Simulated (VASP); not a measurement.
# SbAs in VASP: notebook, part 2 of 2

VASP 6.6.1. The steps go on from the part before.

## (4) Single point, PBE+D3(BJ)

File INCAR:

```
SYSTEM = SbAs
PREC = Accurate ; ENCUT = 520
EDIFF = 1E-6 ; ISMEAR = -1
SIGMA = 0.05 ; LREAL = Auto
LASPH = .TRUE. ; NELM = 60
ALGO = Normal ; ISIF = 2
LWAVE = .FALSE. ; LCHARG = .FALSE.
GGA = PE ; IVDW = 12
NBANDS = 78 ; ISYM = 0
```

File KPOINTS:

```
Automatic mesh
0
Gamma
  1 1 1
  0.25 0.25 0.25
```

File POSCAR:

```
SbAs
1.0
    8.8341740000     -0.2876190000      0.0060490000
   -0.2876190000      8.6955500000      0.0256770000
    0.0060490000      0.0256770000      9.0710170000
Sb As
12 12
Direct
    0.9424235186      0.1135708243      0.0141811135
    0.6201588717      0.6489047166      0.5504952457
    0.7817121704      0.9825274286      0.7461109450
    0.7097869522      0.8261513291      0.1070227750
    0.1371688681      0.2263665153      0.3533910092
    0.1459353266      0.8598897278      0.1427600509
    0.2876137847      0.8557191393      0.6814124507
    0.2808335850      0.5453348105      0.4992391345
    0.9498768528      0.4439413276      0.1609463540
    0.4374909358      0.2761040493      0.5734369248
    0.3038846643      0.1854192327      0.9314092116
    0.0226955840      0.9465204887      0.5309205029
    0.2747134713      0.4476994035      0.1453544493
    0.9089205672      0.4824152907      0.5996628561
    0.7061864748      0.2836488626      0.7375776086
    0.1189866631      0.3154466285      0.7033490872
    0.0147555145      0.6749410927      0.9591832185
    0.5499128539      0.6787461382      0.8802197606
    0.5721633031      0.4809133239      0.0882183963
    0.3808105598      0.0176160960      0.3982438957
    0.6947414989      0.4086064654      0.4018345154
    0.6181358604      0.2218419977     -0.0070711300
    0.2520196604      0.5431312032      0.8803640819
    0.4753387538      0.7850012427      0.2848425043
```

Potentials or basis: VASP PAW PBE potentials, release 64 (Sb, As).

Started as:

```
> cat potpaw_PBE.64/Sb/POTCAR potpaw_PBE.64/As/POTCAR > POTCAR
> mpirun -np 1 vasp_std > vasp.out
```

OUTCAR:

```text
SYSTEM = SbAs
   PREC = Accurate
   ENCUT = 520
   EDIFF = 1E-6
   ISMEAR = -1
   LREAL = Auto
   LASPH = .TRUE.
   NELM = 60
   ISIF = 2
   GGA = PE
   IVDW = 12
   ISYM = 0
 IVDW          = 12

 ion  position               nearest neighbor table
   1  0.942  0.114  0.014-   3 3.01  22 3.08   6 3.16   9 3.17   4 3.24  11 3.30   5 3.64
   2  0.620  0.649  0.550-  21 2.61  24 3.00  14 3.05  18 3.07   8 3.11  10 3.53   3 3.62   7 3.74

   3  0.782  0.983  0.746-  15 2.75  12 2.92   1 3.01   4 3.58   2 3.62
   4  0.710  0.826  0.107-  24 2.63  18 2.77  19 3.17   1 3.24   3 3.58
   5  0.137  0.226  0.353-  13 2.90  20 2.93  12 3.03   9 3.12   8 3.26  16 3.28  10 3.33   1 3.64
                             6 3.73
   6  0.146  0.860  0.143-  17 2.55   1 3.16  24 3.29  20 3.35  11 3.61   5 3.73  12 3.78
   7  0.288  0.856  0.681-  12 2.87  20 3.01   8 3.17  23 3.25  11 3.66   2 3.74
   8  0.281  0.545  0.499-  10 2.88  16 3.01   2 3.11   7 3.17  24 3.25   5 3.26  13 3.32
   9  0.950  0.444  0.161-  17 2.74  13 2.87   5 3.12  21 3.14   1 3.17
  10  0.437  0.276  0.573-  20 2.78  15 2.80   8 2.88  21 2.92  16 3.09   5 3.33  11 3.52   2 3.53

  11  0.304  0.185  0.931-  22 2.83  16 2.91  13 3.03  23 3.21   1 3.30  10 3.52   6 3.61   7 3.66

  12  0.023  0.947  0.531-   7 2.87   3 2.92   5 3.03   6 3.78
  13  0.275  0.448  0.145-  23 2.55  19 2.68   9 2.87   5 2.90  11 3.03   8 3.32
  14  0.909  0.482  0.600-  16 2.60  21 2.66  15 2.71   2 3.05
  15  0.706  0.284  0.738-  22 2.49  14 2.71   3 2.75  10 2.80
  16  0.119  0.315  0.703-  14 2.60  23 2.76  11 2.91   8 3.01  10 3.09   5 3.28
  17  0.015  0.675  0.959-   6 2.55  23 2.56   9 2.74
  18  0.550  0.679  0.880-  19 2.56   4 2.77  23 2.81   2 3.07
  19  0.572  0.481  0.088-  22 2.48  18 2.56  13 2.68   4 3.17
  20  0.381  0.018  0.398-  24 2.47  10 2.78   5 2.93   7 3.01   6 3.35
  21  0.695  0.409  0.402-   2 2.61  14 2.66  10 2.92   9 3.14
  22  0.618  0.222  0.993-  19 2.48  15 2.49  11 2.83   1 3.08
  23  0.252  0.543  0.880-  13 2.55  17 2.56  16 2.76  18 2.81  11 3.21   7 3.25
  24  0.475  0.785  0.285-  20 2.47   4 2.63   2 3.00   8 3.25   6 3.29

IMPORTANT INFORMATION: All symmetrisations will be switched off!
NOSYMM: (Re-)initialisation of all symmetry stuff for point group C_1.

----------------------------------------------------------------------------------------

                                     Primitive cell

  volume of cell :     696.0608

  direct lattice vectors                    reciprocal lattice vectors
     8.834174000 -0.287619000  0.006049000     0.113318874  0.003748455 -0.000086177
    -0.287619000  8.695550000  0.025677000     0.003748455  0.115126307 -0.000328384
     0.006049000  0.025677000  9.071017000    -0.000086177 -0.000328384  0.110242209

  length of vectors
     8.838856914  8.700343315  9.071055358     0.113380887  0.115187783  0.110242732

  position of ions in fractional coordinates (direct lattice)
     0.942423519  0.113570824  0.014181114
     0.620158872  0.648904717  0.550495246
     0.781712170  0.982527429  0.746110945
     0.709786952  0.826151329  0.107022775
     0.137168868  0.226366515  0.353391009
     0.145935327  0.859889728  0.142760051
[... 16 lines left out ...]
     0.252019660  0.543131203  0.880364082
     0.475338754  0.785001243  0.284842504

  ion indices of the primitive-cell ions
   primitive index   ion index
                 1           1
                 2           2
                 3           3
                 4           4
                 5           5
                 6           6
[... 16 lines left out ...]
                23          23
                24          24

----------------------------------------------------------------------------------------

 KPOINTS: Automatic mesh

Automatic generation of k-mesh.
 Grid dimensions read from file:
 generate k-points for:    1    1    1

 Generating k-lattice:

  Cartesian coordinates                     Fractional coordinates (reciprocal lattice)
     0.113318874  0.003748455 -0.000086177     1.000000000  0.000000000  0.000000000
     0.003748455  0.115126307 -0.000328384     0.000000000  1.000000000  0.000000000
    -0.000086177 -0.000328384  0.110242209     0.000000000  0.000000000  1.000000000

  Length of vectors
     0.113380887  0.115187783  0.110242732

  Shift w.r.t. Gamma in fractional coordinates (k-lattice)
     0.250000000  0.250000000  0.250000000

 Subroutine IBZKPT returns following result:
 ===========================================

 Found      1 irreducible k-points:

 Following reciprocal coordinates:
            Coordinates               Weight
  0.250000  0.250000  0.250000      2.000000
   k-points           NKPTS =      1   k-points in BZ     NKDIM =      1   number of bands    NBANDS=     78
   number of dos      NEDOS =    301   number of ions     NIONS =     24
   total plane-waves  NPLWV = 343000
   dimension x,y,z NGX =    70 NGY =   70 NGZ =   70
   dimension x,y,z NGXF=   140 NGYF=  140 NGZF=  140
   ions per type =              12  12
   NGX,Y,Z   is equivalent  to a cutoff of  13.17, 13.38, 12.83 a.u.
   NGXF,Y,Z  is equivalent  to a cutoff of  26.33, 26.75, 25.66 a.u.
 SYSTEM =  SbAs
   PREC   = accura    normal or accurate (medium, high low for compatibility)
   ISTART =      0    job   : 0-new  1-cont  2-samecut
   ICHARG =      2    charge: 1-file 2-atom 10-const
   ISPIN  =      1    spin polarized calculation?
   LNONCOLLINEAR =      F non collinear calculations
   LSORBIT =      F    spin-orbit coupling
   LASPH  =      T    aspherical Exc in radial PAW
   ENCUT  =  520.0 eV  38.22 Ry    6.18 a.u.  16.43 16.18 16.87*2*pi/ulx,y,z
   NELM   =     60;   NELMIN=  2; NELMDL= -5     # of ELM steps
   EDIFF  = 0.1E-05   stopping-criterion for ELM
   LREAL  =      T    real-space projection
   EDIFFG = 0.1E-04   stopping-criterion for IOM
   NSW    =      0    number of steps for IOM
   IBRION =     -1    ionic relax: 0-MD 1-quasi-New 2-CG
   NFREE  =      0    steps in history (QN), initial steepest desc. (CG)
   ISIF   =      2    stress and relaxation
   ISYM   =      0    0-nonsym 1-usesym 2-fastsym
   POTIM  = 0.5000    time-step for ionic-motion
   TEBEG  =    0.0;   TEEND  =   0.0 temperature during run
   PSTRESS=    0.0 pullay stress
   NELECT =     120.0000    total number of electrons
   NUPDOWN=      -1.0000    fix difference up-down
   EMIN   =  10.00;   EMAX   =-10.00  energy-range for DOS
   EFERMI =   0.00;   METHOD = LEGACY
   ISMEAR =    -1;   SIGMA  =   0.05  broadening in eV -4-tet -1-fermi 0-gaus
   EFERMI_NEDOS =   21; number of points for ismear=-14 and -15
   IALGO  =     38    algorithm
   IMIX   =      4    mixing-type and parameters
     AMIX     =   0.40;   BMIX     =  1.00
     AMIX_MAG =   1.60;   BMIX_MAG =  1.00
  volume/ion in A,a.u.               =      29.00       195.72
  Fermi-wavevector in a.u.,A,eV,Ry     =   0.911142  1.721809 11.295288  0.830180
  Thomas-Fermi vector in A             =   2.035387
   LORBIT       =      0    0 simple, 1 ext, 2 COOP (PROOUT), +10 PAW based schemes
   GGA     = PE    functional components
   LHFCALC =     F    Hartree Fock is set to
   AEXX    =    0.0000 exact exchange contribution
   IVDW    =    12    specifies the selected vdW correction
   LEPSILON=     F    determine dielectric tensor
   LRPA    =     F    only Hartree local field effects (RPA)
 non-spin polarized calculation
  energy-cutoff  :      520.00
  volume of cell :      696.06
 maximum number of plane-waves:     18757
 NGX is ok and might be reduce to    70
   NGX = 33   NGY = 33   NGZ = 33

 number of electron     119.9999997 magnetization

 Free energy of the ion-electron system (eV)
  ---------------------------------------------------
  ext. energy  EPLUGINS =         0.00000000
  ---------------------------------------------------
  free energy    TOTEN  =       -98.90278443 eV

  energy without entropy =      -98.87058459  energy(sigma->0) =      -98.88668451

 E-fermi :   5.1279     XC(G=0):  -9.1354

 val. band max:        4.9558601648   @ k =   0.2500   0.2500   0.2500
 cond. band min:       5.3032556921   @ k =   0.2500   0.2500   0.2500
 fundamental gap:      0.3473955273
 Fermi energy:         5.1279432695

 k-point     1 :       0.2500    0.2500    0.2500
  band No.  band energies     occupation
      1      -8.4310      2.00000
      2      -7.8857      2.00000
      3      -7.5808      2.00000
      4      -7.1323      2.00000
      5      -7.0090      2.00000
      6      -6.6851      2.00000
[... 64 lines left out ...]
     71       6.7017      0.00000
     72       6.7252      0.00000
 [bands above 72 left out]

------------------------ aborting loop because EDIFF is reached ----------------------------------------

 Edisp (eV)   -9.36952

 E8    (eV) :    -4.1596

  FORCE on cell =-STRESS in cart. coord.  units (eV):
  Direction    XX          YY          ZZ          XY          YZ          ZX
  --------------------------------------------------------------------------------------
  -------------------------------------------------------------------------------------
  Total      -9.18883    -7.83665    -8.63822    -5.62511    -1.35347     0.68187
  in kB     -21.15065   -18.03823   -19.88327   -12.94775    -3.11538     1.56951
  external pressure =      -19.69 kB  Pullay stress =        0.00 kB

 VOLUME and BASIS-vectors are now :
 -----------------------------------------------------------------------------
  energy-cutoff  :      520.00
  volume of cell :      696.06
      direct lattice vectors                 reciprocal lattice vectors
     8.834174000 -0.287619000  0.006049000     0.113318874  0.003748455 -0.000086177
    -0.287619000  8.695550000  0.025677000     0.003748455  0.115126307 -0.000328384
     0.006049000  0.025677000  9.071017000    -0.000086177 -0.000328384  0.110242209

 POSITION                                       TOTAL-FORCE (eV/Angst)
 -----------------------------------------------------------------------------------
      8.29295      0.71687      0.13725        -0.080798     -0.129806      0.156988
      5.29528      5.47835      5.01396         0.043861      0.787602     -0.118313
      6.62770      8.33794      6.79794         0.176973      0.178127     -0.125242
      6.03341      6.98244      0.99631         0.268307     -0.369559      0.160562
      1.14880      1.93800      3.21226         0.153077     -0.324093      0.201667
      1.04276      7.43891      1.31794         0.257069      0.946385      0.109233
[... 16 lines left out ...]
      2.07550      4.67294      8.00127         0.044077      0.222519     -0.233389
      3.97517      6.69661      2.60684        -0.364913     -0.146198      0.365180
 -----------------------------------------------------------------------------------
    total drift:                               -0.002346      0.015769      0.012743

  FREE ENERGIE OF THE ION-ELECTRON SYSTEM (eV)
  ---------------------------------------------------
  free  energy   TOTEN  =      -108.2723022568 eV

  energy  without entropy=     -108.2401024177  energy(sigma->0) =     -108.25620234
```

Wall time 3 min (1 thread of AMD EPYC 7R13 (Zen 3), shared host); peak memory 0.62 GiB.

Results:

| Quantity | Value |
| --- | --- |
| Free energy | -108.2723 eV |
| Pressure | -2.0 GPa |
| Largest force | 0.987 eV/Å |
| Band gap on the k mesh | 0.35 eV |
| Dispersion energy per atom | -0.390 eV |

Forces in eV/Å, atoms in the order of the input:
```
Sb  -0.081 -0.130  0.157
Sb   0.044  0.788 -0.118
Sb   0.177  0.178 -0.125
Sb   0.268 -0.370  0.161
Sb   0.153 -0.324  0.202
Sb   0.257  0.946  0.109
Sb   0.004  0.300 -0.110
Sb  -0.326  0.334  0.157
Sb  -0.401  0.075 -0.158
Sb   0.597 -0.453  0.204
Sb   0.117 -0.509  0.199
Sb  -0.275 -0.261 -0.037
As   0.305 -0.345 -0.042
As  -0.744  0.017  0.064
As   0.163  0.152 -0.549
As   0.047  0.192 -0.249
As  -0.399 -0.095 -0.768
As  -0.138 -0.411  0.039
As   0.176  0.674  0.086
As  -0.037 -0.044  0.358
As   0.629 -0.208 -0.050
As  -0.215 -0.583  0.337
As   0.044  0.223 -0.233
As  -0.365 -0.146  0.365
```

Caveat: the k points lie up to 0.72 Å⁻¹ apart; spin-orbit coupling is left out, which moves the levels of the heavy elements.
